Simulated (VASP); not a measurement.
Data:

```xyz
4
Lattice="2.8749 0.0000 0.0000 -0.9583 2.7105 0.0000 0.0000 0.0000 24.4786" Properties=species:S:1:pos:R:3 pbc="T T T"
Ta     1.9166     0.6776     8.7183
Ta     0.0000     2.0328    11.0656
Ta     1.9166     0.6776    13.4130
Ta     0.0000     2.0328    15.7603
```

All values below come from PBE GGA, VASP's PBE PAW potentials (set 64) (plane waves; VASP). Settings: PREC = Normal, EDIFF = 1E-5, 400 eV cut-off, 10×10×1 Γ-centred mesh, first-order Methfessel-Paxton smearing of 0.10 eV, potentials Ta_pv.

Q: The ions are relaxed. Which structure does the run end with?

A: 
```xyz
4
Lattice="2.8749 0.0000 0.0000 -0.9583 2.7105 0.0000 0.0000 0.0000 24.4786" Properties=species:S:1:pos:R:3 pbc="T T T"
Ta     1.9166     0.6776     8.8260
Ta     0.0000     2.0328    11.0595
Ta     1.9166     0.6776    13.4190
Ta     0.0000     2.0328    15.6526
```

Q: How much energy does the relaxation gain?

A: The energy (σ→0) changes by -18.7 meV/atom, in 11 ionic steps.

| step | E(σ→0) (eV) | max force (eV/Å) | pressure (GPa) | volume (Å³) |
|---|---|---|---|---|
| 1 | -44.9058 | 0.545 | -3.03 | 190.74 |
| 2 | -44.9513 | 0.412 | -2.61 | 190.74 |
| 3 | -44.9639 | 0.203 | -2.24 | 190.74 |
| 4 | -44.9640 | 0.196 | -2.20 | 190.74 |
| 5 | -44.9706 | 0.167 | -1.98 | 190.74 |
| 6 | -44.9789 | 0.101 | -1.50 | 190.74 |
| 7 | -44.9747 | 0.140 | -0.54 | 190.74 |
| 8 | -44.9805 | 0.055 | -1.18 | 190.74 |
| 9 | -44.9805 | 0.051 | -1.16 | 190.74 |
| 10 | -44.9806 | 0.051 | -1.23 | 190.74 |
| 11 | -44.9807 | 0.004 | -1.21 | 190.74 |

The cell is a thin slab with vacuum, built from Ta (bcc): (110) face.
